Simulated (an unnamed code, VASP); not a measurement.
## SiC in two plane-wave programs

Aim: how closely do two programs agree when they are given the same cell, functional and k mesh? The cell is generated by rule, not measured, and may not be a known phase. The cell is taken from a series of runs on this material, whose earlier steps may have relaxed, scaled, displaced or heated it; both programs get it as it stands.

Calculated with the unnamed code; plane waves, with VASP 6.6.1 beside it; PBEsol.

The structure was built from a prototype and need not be the compound's stable phase.

### 1. The starting structure

The structure is orthorhombic, space group Pmma (No. 51). The conventional cell has a = 2.555 Å, b = 3.339 Å, c = 4.989 Å, α = 90.00°, β = 90.00°, γ = 90.00°. Nearest to C lie 2 C at 1.53 Å and 2 Si at 1.96 Å. Nearest to Si lie 2 C at 1.96 Å and 2 Si at 2.44 Å. Farther neighbours are not listed.

### 2. The unnamed code: zone-centre phonons, PBEsol

The unnamed code runs on its PAW soft_1 files.

Second derivatives magnify differences that forces hide, and they need a tight electronic threshold.

Input file input.yaml:

```yaml
crystal:
  lattice:
    - [4.1673297466, -0.5540867773, 0.0]
    - [-0.5540867773, 4.1673297466, 0.0]
    - [0.0, 0.0, 4.9892923651]
  atoms:
    - { symbol: C, position: [0.0, 0.0, 0.0400389354] }
    - { symbol: C, position: [0.5, 0.5, 0.0400389354] }
    - { symbol: C, position: [0.25, 0.25, 0.2099610646] }
    - { symbol: C, position: [0.75, 0.75, 0.2099610646] }
    - { symbol: Si, position: [0.5, 0.0, 0.4163981897] }
    - { symbol: Si, position: [0.0, 0.5, 0.4163981897] }
    - { symbol: Si, position: [0.75, 0.25, 0.8336018103] }
    - { symbol: Si, position: [0.25, 0.75, 0.8336018103] }
kpoints:
  mp_grid: { grid: [6, 6, 6] }
hamiltonian:
  xc: pbesol
  pseudopotentials: { kind: paw, paw: { folder: soft_1 }, xc_functional: pbe }
scf:
  occupations: { method: gaussian, width: 0.02 }
output:
  eigenvalues: true
phonons:
  method: dfpt
```

On the command line:

```bash
dft run input.yaml --threads 4 --pin off --max-ram 16384MiB --backend cpu --events-out ev --progress --plain --runs-dir out
```

Numbers of over 12 decimals in the logs are rounded to 6 here.

The program printed:

```text
zone centre: on kpoints.mp_grid the ground state, and the responses unless they are solved on pairs of k-points, stand on 80 of the mesh's 216 k-points, reduced under 2 symmetry operations, with k and −k counted as one. Each operation leaves every solved displacement unchanged or reverses it
Engine: dft, aarch64-unknown-linux-gnu
Pseudopotentials: kind: paw
Pseudopotential: C, paw, valence charge 4, recommended cutoff 420 eV (normal), soft_1/C.paw
Pseudopotential: Si, paw, valence charge 4, recommended cutoff 420 eV (normal), soft_1/Si.paw
Functional definition: PBEsol
  exchange = pbesol_x
  correlation = pbesol_c
Crystal: 8 atoms, lattice volume = 85.115 Å³
Basis set: ecut = 420 eV, 1619 PW (Γ), exchange–correlation on 64×64×72 points (8 copies of the dense FFT grid, shifted against one another)
Bands: 24, of which v1, the nominal top of the filled ones, is band 16 counted from 1 (15 counted from 0)
Symmetry: 16 space group operations
k-points: 80 of 216 (irreducible under 2 space group operations, time reversal used)
Non-local potential: C, projectors of the file, l = 0: 2, l = 1: 2, l = 2: 1
Non-local potential: Si, projectors of the file, l = 0: 2, l = 1: 2, l = 2: 1
PAW form: soft (Blöchl's): semilocal exchange-correlation on the pseudo side does not see the compensation charge
PAW frozen core: C, regenerated for the run's functional, and the local potential with it (the file was generated under x = pbe(κ = 0.804, μ = 0.219515), c = pbe(β = 0.066725))
PAW frozen core: Si, regenerated for the run's functional, and the local potential with it (the file was generated under x = pbe(κ = 0.804, μ = 0.219515), c = pbe(β = 0.066725))
PAW one-centre angular grid: C, 110 points (default); XC on 64 Gauss nodes
PAW one-centre angular grid: Si, 110 points (default); XC on 64 Gauss nodes
Initial density: superposition of atomic densities (chi_scale 0.1, normalization cell, long waves kept (reshape's long-wave potential 0.14 eV rms))
Initial wavefunctions: pseudopotential atomic-orbital guess
Functional: x = pbesol(κ = 0.804, μ = 0.123457), c = pbesol(β = 0.046)
SCF iter   1: F=—  HF=-3470.330165 eV  |F-HF|=—  |Δ(HF+E_count)|=         —  Δρ=7.81e-2  dr2=5.32e0  ethr=3.10e-3  ⟨swp⟩=7.3  Hψ=11069  notcnv=0
preconditioner: auto → Resta (q_TF=auto, 2.318 Å⁻¹)  ε∞=5.1  [insulator: Δε(μ)=0.060 eV  Ē_g=11.205 eV  σ=0.020 eV  W_gap=0.75  n_scr=20 (ndim 8)  ℏωp=22.8 eV  f_vac=0.000  D(μ)=0.84/eV (n_scr^D=2)  ε∞_Penn≈5.1]
SCF iter   2: F=—  HF=-3469.089655 eV  |F-HF|=—  |Δ(HF+E_count)|=    1.24e0  Δρ=3.54e-2  dr2=8.30e-1  ethr=3.10e-3  ⟨swp⟩=2.9  Hψ=4437  notcnv=0  defer=173
SCF iter   3: F=—  HF=-3468.866396 eV  |F-HF|=—  |Δ(HF+E_count)|=   2.23e-1  Δρ=1.07e-2  dr2=7.79e-2  ethr=2.59e-3  ⟨swp⟩=2.7  Hψ=3105  notcnv=0  defer=174
SCF iter   4: F=—  HF=-3468.848720 eV  |F-HF|=—  |Δ(HF+E_count)|=   1.77e-2  Δρ=1.25e-3  dr2=1.66e-3  ethr=2.43e-4  ⟨swp⟩=2.9  Hψ=3353  notcnv=0  defer=174
SCF iter   5: F=—  HF=-3468.848819 eV  |F-HF|=—  |Δ(HF+E_count)|=   9.87e-5  Δρ=2.20e-4  dr2=4.40e-5  ethr=5.17e-6  ⟨swp⟩=2.6  Hψ=3091  notcnv=0  defer=174
SCF iter   6: F=—  HF=-3468.848832 eV  |F-HF|=—  |Δ(HF+E_count)|=   1.27e-5  Δρ=3.70e-5  dr2=1.19e-6  ethr=1.37e-7  ⟨swp⟩=2.3  Hψ=2858  notcnv=0  defer=174
SCF iter   7: F=—  HF=-3468.848834 eV  |F-HF|=—  |Δ(HF+E_count)|=   2.62e-6  Δρ=5.10e-6  dr2=2.06e-8  ethr=3.73e-9  ⟨swp⟩=2.2  Hψ=2917  notcnv=0  defer=174
SCF iter   8: F=—  HF=-3468.848834 eV  |F-HF|=—  |Δ(HF+E_count)|=   4.31e-9  Δρ=6.43e-7  dr2=2.49e-10  ethr=6.43e-11  ⟨swp⟩=2.2  Hψ=2837  notcnv=0  defer=174
SCF iter   9: F=-3468.848834 eV  HF=-3468.848834 eV  |F-HF|=1.36e-12  |Δ(HF+E_count)|=  1.00e-10  Δρ=6.75e-8  dr2=3.34e-12  ethr=1.00e-12  ⟨swp⟩=13.3  Hψ=11008  notcnv=0
SCF 1 converged in 9 iterations: F = -3468.848834 eV  dr2 = 3.34e-12
  greatest PAW one-centre occupation: 0.650 electrons in one spin orbital (limit 2), on the C atom at site 3 (counted from 0), in its partial waves of l = 0
DFPT response loops at Γ: preconditioner auto → Kerker (q_TF=auto, 2.318 Å⁻¹) (partly filled bands, converged f_vac=0.000); β = 1.00, the filter's whole step (`scf.mixing.beta` (0.50) is not read by the response loops under this deck's `scf.mixing.preconditioner`; to damp them name `kerker` or `kerker_dos`, under which they read `scf.mixing.beta`, and type it under 1.00, their step now; both keys bind the ground state too); Broyden in place of MSR1
SCF converged after 9 iterations
Free energy (F): -3468.848834 eV
Harris-Foulkes:  -3468.848834 eV  (|F-HF|=1.36e-12)
Internal energy: -3468.848204 eV  (E = F + TS)
E sigma→0 (E₀):  -3468.848519 eV
Entropy (-TS):   -0.000630 eV (-0.079 meV/atom)
Fermi energy:    11.302915 eV
--- Per-component energies (eV) ---
  E_band       = 103.188434
  E_kinetic    = 521.148866
  E_local      = -533.549695  (includes V_loc(G=0)·N_el)
  E_nonlocal   = 182.945194
  E_hartree    = 199.041819
  E_xc         = -415.790041
  E_vxc        = -429.454512  (∫ρ·V_xc dr)
  E_paw        = -2373.843260  (= ΣΔE_a)
  E_vpaw       = -35.985262  (= ΣTr[D̂ρ^β])
  E_aug_tail   = 0.000219  (compensation charges beyond the density's cutoff)
  E_ewald      = -1049.011950
  E_core_change = 0.210645  (= ΣΔE_core)
  E_smearing   = -0.000630  (= −TS)
  E_closure    = 0.000000  (closes the sum)
  Σ components = -3468.848834   (vs F -3468.848834, Δ=0.00e0)
--- Band table (eV; the first three rows and the last of 80) ---
  k-point 0: bands = [... 12 lower, 6.9314, 8.1911, 9.7200, 9.7924, 10.3274, 10.3274, 10.6984, 12.3075, ... 4 higher]
  k-point 1: bands = [... 12 lower, 6.4134, 7.5036, 9.3430, 9.6019, 11.1101, 11.1101, 11.5674, 12.7007, ... 4 higher]
  k-point 2: bands = [... 12 lower, 6.0106, 6.4203, 8.7865, 9.8279, 12.5503, 12.6268, 12.6268, 13.6914, ... 4 higher]
  k-point 79: bands = [... 12 lower, 7.6690, 7.6690, 8.3951, 10.5226, 10.6195, 11.3779, 11.3779, 15.2122, ... 4 higher]
--- Phonons (Γ-DFPT): 4 representative perturbations + reference, on 80 of 216 k-points (Σ response iterations 12) ---
  k mesh reduced under 2 symmetry operations, with k and −k counted as one. Each operation leaves every solved displacement unchanged or reverses it
  ASR residual: 1.709e-5 → 0.000e0 eV/Å²; symmetrization residual: 4.565e-7 eV/Å²
  ASR residual per site (eV/Å²): 1.71e-5 1.71e-5 1.71e-5 1.71e-5 5.90e-6 5.90e-6 5.90e-6 5.90e-6
  Γ frequencies (cm⁻¹): 0.00 0.00 0.00 195.03 195.03 220.96 242.90 358.31 369.04 369.04 444.63 456.46 456.46 496.79 587.75 587.75 601.43 644.14 644.14 743.98 935.75 935.75 998.30 1062.39
  non-analytic LO–TO correction: not included (Born effective charges unavailable; polar crystals: no LO–TO splitting at Γ)
```

Elapsed: 18 s, on 4 threads of Arm Neoverse V2, shared host; peak memory 0.82 GiB.

[end of part 1 of 2]

[Lines on the potential files, build, host, timing and source positions are cut from VASP's logs without a mark.]

[Logs are printed without paths, hosts, clocks, repeated set-up lines and the standing remarks that a program may print on its own settings, such as how far it seeks lower states.]

[Hosts, paths, dates, database ids (printed as entryN), source tags and the programs' standing remarks are cut or masked in the printed files.]

[VASP runs that did not converge can be left out without a line of their own.]
